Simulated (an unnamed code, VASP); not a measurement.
# Mo2CO2 in two plane-wave programs, part 2 of 2

One calculation is typed for both programs; each brings its own data sets. How far apart do they land? The cell is taken from a series of runs on this material, whose earlier steps may have relaxed, scaled, displaced or heated it; both programs get it as it stands.

VASP 6.6.1 and the unnamed code.

So far. Step 2 (VASP: single point, PBE, pair 1): The run ends at a pressure of 12.89 GPa, with forces up to 3.2 eV/Å.

### Step 5. VASP: single point, PBE, pair 2

Level of this step: PBE, no spin polarisation; plane waves and PAW (C, Mo_sv, O) (VASP).

With cell and atoms fixed, the geometry can't cause a difference; cores, projectors, grids and the points listed under the comparison can. This pair takes another cell of the material, with 10 atoms against 5 for the pair before.

Input file INCAR:

```
SYSTEM = Mo2CO2
PREC = Accurate
ENCUT = 520
EDIFF = 1E-06
NELM = 120
ISMEAR = 1
SIGMA = 0.2
LREAL = .FALSE.
ALGO = Normal
GGA = PE
NBANDS = 54
LASPH = .TRUE.
LORBIT = 11
LWAVE = .FALSE.
LCHARG = .FALSE.
ISIF = 2
LDIPOL = .TRUE.
IDIPOL = 3
DIPOL = 0.5 0.5 0.307
LVHAR = .TRUE.
GGA_COMPAT = .FALSE.
NELMDL = -8
KPAR = 2
```

Input file POSCAR:

```
Mo2CO2
1.0
    3.0933938177      0.0000000000      0.0000000000
    0.0000000000      5.3579152601      0.0000000000
    0.0000000000      0.0000000000     32.6000000000
C Mo O
2 4 4
Direct
    0.9870692184      1.0000000000      0.3067484663
    0.5129307816      0.5000000000      0.3067484663
    0.0121855855      0.3333333333      0.3409941963
    0.4878144145      0.8333333333      0.3409941963
    0.4878144145      0.1666666667      0.2725027363
    0.0121855855      0.6666666667      0.2725027363
    0.5036483018      0.1666666667      0.3752807339
    0.9963516982      0.6666666667      0.3752807339
    0.9963516982      0.3333333333      0.2382161987
    0.5036483018      0.8333333333      0.2382161987
```

Input file KPOINTS:

```
Automatic mesh
0
Gamma
12 8 1
0 0 0
```

Potentials, in the order of the species: C, Mo_sv and O (PBE family, release 64).

Started as:

```bash
$ mpirun -np 2 vasp_std
```

Numbers of over 12 decimals in the logs are rounded to 6 here.

The log of the run:

```text
[banner, memory and clock lines left out]
running    2 mpi-ranks, on    1 nodes
[...]
LDA part: xc-table for (Slater+PW92), standard interpolation
 POSCAR, INCAR and KPOINTS ok, starting setup
[...]
entering main loop
       N       E                     dE             d eps       ncg     rms          rms(c)
DAV:   1     0.822511835116E+03    0.82251E+03   -0.48572E+04  5068   0.133E+03
DAV:   2    -0.291142806629E+02   -0.85163E+03   -0.83902E+03  4998   0.351E+02
DAV:   3    -0.108329773238E+03   -0.79215E+02   -0.77864E+02  4362   0.100E+02
DAV:   4    -0.111162953701E+03   -0.28332E+01   -0.27943E+01  4940   0.183E+01
[...]
DAV:  25    -0.911197393183E+02   -0.14916E-05   -0.59727E-08  2016   0.753E-04    0.295E-04
DAV:  26    -0.911197407827E+02   -0.14644E-05   -0.48166E-08  2100   0.532E-04    0.570E-05
DAV:  27    -0.911197414823E+02   -0.69956E-06   -0.28243E-08  1992   0.333E-04
   1 F= -.91119741E+02 E0= -.91120729E+02  d E =0.296285E-02
```

OUTCAR, selected parts (step 5):

```text
  Total        0.7763275      0.2451941      0.1243126      0.0000000     -0.1893172      0.0000000
  in kB        2.3020084      0.7270627      0.3686185      0.0000000     -0.5613736      0.0000000
  external PRESSURE =       1.1325632 kB  Pullay stress =       0.0000000 kB

 POSITION                                       TOTAL-FORCE (eV/Angst)
 -----------------------------------------------------------------------------------
      3.05339      0.00000     10.00000        -0.009451      0.000000      0.000000
      1.58670      2.67896     10.00000         0.009451      0.000000      0.000000
      0.03769      1.78597     11.11641         0.173626      0.021844      0.027369
      1.50900      4.46493     11.11641        -0.173626      0.021844      0.027369
      1.50900      0.89299      8.88359        -0.173626     -0.021844     -0.027369
      0.03769      3.57194      8.88359         0.173626     -0.021844     -0.027369
      1.55798      0.89299     12.23415         0.015555     -0.031508      0.014347
      3.08211      3.57194     12.23415        -0.015555     -0.031508      0.014347
      3.08211      1.78597      7.76585        -0.015555      0.031508     -0.014347
      1.55798      4.46493      7.76585         0.015555      0.031508     -0.014347
 -----------------------------------------------------------------------------------
    total drift:                               -0.000000      0.000026     -0.000073

  FREE ENERGIE OF THE ION-ELECTRON SYSTEM (eV)
  ---------------------------------------------------
  free  energy   TOTEN  =       -91.1197414823 eV

  energy  without entropy=      -91.1227043333  energy(sigma->0) =      -91.12072910

[... 3 further parts left out ...]
[key lines of the parts left out:]
E-fermi :  -3.1693
```

The run ends at a pressure of 0.11 GPa, with forces up to 0.18 eV/Å.

### Step 6. The unnamed code: single point, PBE, pair 2

The same cell, functional, mesh and smearing now go to the unnamed code, which takes its cutoff from its data sets.

The cell is taken from a series of runs on this material, whose earlier steps may have relaxed, scaled, displaced or heated it; both programs get it as it stands.

Input file input.yaml:

```yaml
crystal:
  lattice:
    - [3.0933938177, 0.0, 0.0]
    - [0.0, 5.3579152601, 0.0]
    - [0.0, 0.0, 32.6]
  atoms:
    - { symbol: C, position: [-0.0129307816, 0.0, 0.3067484663] }
    - { symbol: C, position: [0.5129307816, 0.5, 0.3067484663] }
    - { symbol: Mo, position: [0.0121855855, 0.3333333333, 0.3409941963] }
    - { symbol: Mo, position: [0.4878144145, 0.8333333333, 0.3409941963] }
    - { symbol: Mo, position: [0.4878144145, 0.1666666667, 0.2725027363] }
    - { symbol: Mo, position: [1.0121855855, 0.6666666667, 0.2725027363] }
    - { symbol: O, position: [0.5036483018, 0.1666666667, 0.3752807339] }
    - { symbol: O, position: [0.9963516982, 0.6666666667, 0.3752807339] }
    - { symbol: O, position: [-0.0036483018, 0.3333333333, 0.2382161987] }
    - { symbol: O, position: [0.5036483018, 0.8333333333, 0.2382161987] }
  periodic: [true, true, false]
kpoints:
  mp_grid: { grid: [12, 8, 1] }
hamiltonian:
  xc: pbe
  pseudopotentials: { kind: paw, paw: { folder: soft_1 } }
scf:
  occupations: { method: methfessel_paxton, width: 0.2 }
output:
  forces: true
  stress: true
  eigenvalues: true
```

Started as:

```bash
$ dft run input.yaml --threads 4 --pin off --max-ram 16384MiB --backend cpu --events-out ev --progress --plain --runs-dir out
```

The log of the run:

```text
[...]
Crystal: 10 atoms, lattice volume = 540.317 Å³
Basis set: ecut = 420 eV, 10567 PW (Γ), exchange–correlation on 48×72×450 points (8 copies of the dense FFT grid, shifted against one another)
Bands: 54, of which v1, the nominal top of the filled ones, is band 44 counted from 1 (43 counted from 0)
Symmetry: 4 space group operations
[...]
k-points: 35 of 96
[...]
k-point 0: bands = [... 40 lower, -8.5853, -8.5600, -8.4840, -6.9355, -6.0261, -6.0084, -5.9941, -5.9928, ... 6 higher]
  k-point 1: bands = [... 40 lower, -8.5223, -8.1681, -8.0369, -6.9348, -6.0864, -5.9968, -5.9256, -5.9137, ... 6 higher]
  k-point 2: bands = [... 40 lower, -8.5041, -8.0826, -7.5825, -6.7957, -6.2787, -5.8642, -5.7676, -5.7438, ... 6 higher]
  k-point 34: bands = [... 40 lower, -8.5180, -8.5180, -6.0198, -6.0198, -6.0049, -6.0049, -5.1051, -5.1051, ... 6 higher]
[key lines of the parts left out:]
SCF converged after 13 iterations
Free energy (F): -22594.944752 eV
Fermi energy:    -6.315345 eV
P = ½ c Tr σ = 0.1022 N/m
```

Run time: 33 s. Hardware: 4 threads of Arm Neoverse V1, shared host; peak memory 1.4 GiB.

### Step 7. Differences

Forces (eV/Å; atoms numbered as in POSCAR):

```csv
atom,"unnamed code x, y, z","VASP x, y, z"
C1,"-0.009, 0.000, 0.000","-0.009, 0.000, 0.000"
C2,"0.009, 0.000, 0.000","0.009, 0.000, 0.000"
Mo3,"0.180, 0.022, 0.015","0.174, 0.022, 0.027"
Mo4,"-0.180, 0.022, 0.015","-0.174, 0.022, 0.027"
Mo5,"-0.180, -0.022, -0.015","-0.174, -0.022, -0.027"
Mo6,"0.180, -0.022, -0.015","0.174, -0.022, -0.027"
O7,"0.013, -0.032, -0.018","0.016, -0.032, 0.014"
O8,"-0.013, -0.032, -0.018","-0.016, -0.032, 0.014"
O9,"-0.013, 0.032, 0.018","-0.016, 0.032, -0.014"
O10,"0.013, 0.032, 0.018","0.016, 0.032, -0.014"
```

The forces differ by 13 meV/Å r.m.s., which is 19.5 % of the r.m.s. force of 0.066 eV/Å (both taken over all components). Where the cell holds vacuum, a pressure given here is an average over it and none of the material.

### Step 8. The unnamed code: single point, PBE, pair 3

A single point takes one fixed geometry, so differences don't come from the geometry; what else differs is listed under the comparison.

The cell is taken from a series of runs on this material, whose earlier steps may have relaxed, scaled, displaced or heated it; both programs get it as it stands.

input.yaml, the sections that differ from step 6:

```yaml
crystal:
  lattice:
    - [3.0933938177, 0.0, 0.0]
    - [0.0, 5.3579152601, 0.0]
    - [0.0, 0.0, 32.6]
  atoms:
    - { symbol: C, position: [-0.0258615633, 0.0, 0.3067484663] }
    - { symbol: C, position: [0.5258615633, 0.5, 0.3067484663] }
    - { symbol: Mo, position: [0.024371171, 0.3333333333, 0.3409941963] }
    - { symbol: Mo, position: [0.475628829, 0.8333333333, 0.3409941963] }
    - { symbol: Mo, position: [0.475628829, 0.1666666667, 0.2725027363] }
    - { symbol: Mo, position: [1.024371171, 0.6666666667, 0.2725027363] }
    - { symbol: O, position: [0.5072966036, 0.1666666667, 0.3752807339] }
    - { symbol: O, position: [0.9927033964, 0.6666666667, 0.3752807339] }
    - { symbol: O, position: [-0.0072966036, 0.3333333333, 0.2382161987] }
    - { symbol: O, position: [0.5072966036, 0.8333333333, 0.2382161987] }
  periodic: [true, true, false]
# kpoints, hamiltonian, scf, output: as in step 6
```

The log of the run:

```text
[...]
Crystal: 10 atoms, lattice volume = 540.317 Å³
Basis set: ecut = 420 eV, 10567 PW (Γ), exchange–correlation on 48×72×450 points (8 copies of the dense FFT grid, shifted against one another)
Bands: 54, of which v1, the nominal top of the filled ones, is band 44 counted from 1 (43 counted from 0)
Symmetry: 4 space group operations
[...]
k-points: 35 of 96
[...]
k-point 0: bands = [... 40 lower, -8.5632, -8.5584, -8.4333, -7.0538, -6.0592, -5.9995, -5.9430, -5.8731, ... 6 higher]
  k-point 1: bands = [... 40 lower, -8.5061, -8.1399, -8.0226, -7.0681, -6.0448, -5.9719, -5.8890, -5.8740, ... 6 higher]
  k-point 2: bands = [... 40 lower, -8.4771, -8.0561, -7.5936, -6.9869, -6.1025, -5.9354, -5.7330, -5.7293, ... 6 higher]
  k-point 34: bands = [... 40 lower, -8.5186, -8.5186, -5.9875, -5.9875, -5.9607, -5.9607, -5.0657, -5.0657, ... 6 higher]
[key lines of the parts left out:]
SCF converged after 12 iterations
Free energy (F): -22594.972008 eV
Fermi energy:    -6.278798 eV
P = ½ c Tr σ = 0.2700 N/m
```

Elapsed: 36 s, on 4 threads of Arm Neoverse V1, shared host; peak memory 1.5 GiB.

### Step 9. VASP: single point, PBE, pair 3

The same cell, functional, mesh and smearing now go to VASP, with its own data sets.

INCAR is that of step 5.

Input file POSCAR:

```
Mo2CO2
1.0
    3.0933938177      0.0000000000      0.0000000000
    0.0000000000      5.3579152601      0.0000000000
    0.0000000000      0.0000000000     32.6000000000
C Mo O
2 4 4
Direct
    0.9741384367      1.0000000000      0.3067484663
    0.5258615633      0.5000000000      0.3067484663
    0.0243711710      0.3333333333      0.3409941963
    0.4756288290      0.8333333333      0.3409941963
    0.4756288290      0.1666666667      0.2725027363
    0.0243711710      0.6666666667      0.2725027363
    0.5072966036      0.1666666667      0.3752807339
    0.9927033964      0.6666666667      0.3752807339
    0.9927033964      0.3333333333      0.2382161987
    0.5072966036      0.8333333333      0.2382161987
```

KPOINTS is that of step 5.

Started as:

```bash
$ mpirun -np 2 vasp_std
```

The log of the run:

```text
[... set-up lines as in an earlier step ...]
 entering main loop
       N       E                     dE             d eps       ncg     rms          rms(c)
DAV:   1     0.813001803533E+03    0.81300E+03   -0.48681E+04  5084   0.133E+03
DAV:   2    -0.299640843638E+02   -0.84297E+03   -0.82979E+03  4994   0.350E+02
DAV:   3    -0.108208293531E+03   -0.78244E+02   -0.76886E+02  4338   0.997E+01
DAV:   4    -0.111125465831E+03   -0.29172E+01   -0.28875E+01  4994   0.184E+01
[...]
DAV:  25    -0.911460808192E+02   -0.16394E-05   -0.55405E-08  2046   0.692E-04    0.223E-04
DAV:  26    -0.911460826610E+02   -0.18418E-05   -0.69319E-08  2112   0.669E-04    0.128E-04
DAV:  27    -0.911460831348E+02   -0.47382E-06   -0.23758E-08  1998   0.348E-04
   1 F= -.91146083E+02 E0= -.91146728E+02  d E =0.193572E-02
```

From OUTCAR (step 9):

```text
  Total        1.6720509     -0.2928123      0.0416073      0.0000000     -0.6589420      0.0000000
  in kB        4.9580558     -0.8682630      0.1233761      0.0000000     -1.9539305      0.0000000
  external PRESSURE =       1.4043897 kB  Pullay stress =       0.0000000 kB

 POSITION                                       TOTAL-FORCE (eV/Angst)
 -----------------------------------------------------------------------------------
      3.01339      0.00000     10.00000         0.061368     -0.000000     -0.000000
      1.62670      2.67896     10.00000        -0.061368     -0.000000     -0.000000
      0.07539      1.78597     11.11641         0.140555      0.014243      0.091960
      1.47131      4.46493     11.11641        -0.140555      0.014243      0.091960
      1.47131      0.89299      8.88359        -0.140555     -0.014243     -0.091960
      0.07539      3.57194      8.88359         0.140555     -0.014243     -0.091960
      1.56927      0.89299     12.23415         0.035392     -0.080240     -0.026978
      3.07082      3.57194     12.23415        -0.035392     -0.080240     -0.026978
      3.07082      1.78597      7.76585        -0.035392      0.080240      0.026978
      1.56927      4.46493      7.76585         0.035392      0.080240      0.026978
 -----------------------------------------------------------------------------------
    total drift:                                0.000000      0.000045     -0.000212

  FREE ENERGIE OF THE ION-ELECTRON SYSTEM (eV)
  ---------------------------------------------------
  free  energy   TOTEN  =       -91.1460831348 eV

  energy  without entropy=      -91.1480188498  energy(sigma->0) =      -91.14672837

[... 2 parts as in an earlier step ...]

[... 1 further part left out ...]
[key lines of the parts left out:]
E-fermi :  -3.1367
```

The run ends at a pressure of 0.14 GPa, with forces up to 0.17 eV/Å.

### Step 10. Comparison

Forces (eV/Å; atoms numbered as in POSCAR):

```csv
atom,"unnamed code x, y, z","VASP x, y, z"
C1,"0.064, 0.000, 0.000","0.061, 0.000, 0.000"
C2,"-0.064, 0.000, 0.000","-0.061, 0.000, 0.000"
Mo3,"0.150, 0.013, 0.081","0.141, 0.014, 0.092"
Mo4,"-0.150, 0.013, 0.081","-0.141, 0.014, 0.092"
Mo5,"-0.150, -0.013, -0.081","-0.141, -0.014, -0.092"
Mo6,"0.150, -0.013, -0.081","0.141, -0.014, -0.092"
O7,"0.030, -0.080, -0.060","0.035, -0.080, -0.027"
O8,"-0.030, -0.080, -0.060","-0.035, -0.080, -0.027"
O9,"-0.030, 0.080, 0.060","-0.035, 0.080, 0.027"
O10,"0.030, 0.080, 0.060","0.035, 0.080, 0.027"
```

The forces differ by 14 meV/Å r.m.s., which is 18.8 % of the r.m.s. force of 0.072 eV/Å (both taken over all components). Where the cell holds vacuum, a pressure given here is an average over it and none of the material.

### Step 11. Results

| Property | Result |
| --- | --- |
| r.m.s. force difference (single point, PBE, pair 1) | 1.2 % of the r.m.s. force |
| r.m.s. force difference (single point, PBE, pair 2) | 13 meV/Å |
| r.m.s. force difference (single point, PBE, pair 3) | 14 meV/Å |

In words: The r.m.s. force difference is 14 meV/Å (single point, PBE, pair 3), beyond the 12 meV/Å picked in this series as the mark of a large difference. What causes the difference of the single point, PBE, pair 2 pair stays open here. What causes the difference of the single point, PBE, pair 3 pair stays open here. 3 further pairs of this series are not shown here. Such differences can come from data sets, numerical settings and the points named under the comparisons, not from the functional's error against experiment.

[Lines on the potential files, build, host, timing and source positions are cut from VASP's logs without a mark.]

[Logs are printed without paths, hosts, clocks, repeated set-up lines and the standing remarks that a program may print on its own settings, such as how far it seeks lower states.]

[Hosts, paths, dates, database ids (printed as entryN), source tags and the programs' standing remarks are cut or masked in the printed files.]

[VASP runs that did not converge can be left out without a line of their own.]
